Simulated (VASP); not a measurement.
Method: revPBE GGA, VASP's PBE PAW potentials (set 64) (plane waves; VASP 6.6.1). For the first row: Run with 520 eV cut-off, 6×6×3 Γ-centred mesh, Gaussian smearing of 0.050 eV, potentials Mg Sb.

| system | energy (eV/atom) |
|---|---|
| Mg₃Sb₂ (a-la2o3) | -2.7132 |
| Mg atom | -0.0065 |
| Sb atom | -1.5136 |

Atoms are spin-polarised in a large box without symmetry, with the spin fixed by Hund's rule, and may not be in the lowest state of each functional; no zero-point energy is added.  Spin-orbit coupling is left out, which shifts such energies by up to tenths of an eV for the heavy elements here.

**Question.** What is the cohesive energy per atom of Mg₃Sb₂?

**Answer.** The references average (3×(-0.0065) + 2×(-1.5136))/5 = -0.6093 eV, so the cohesive energy is -0.6093 − (-2.7132) = 2.104 eV/atom.
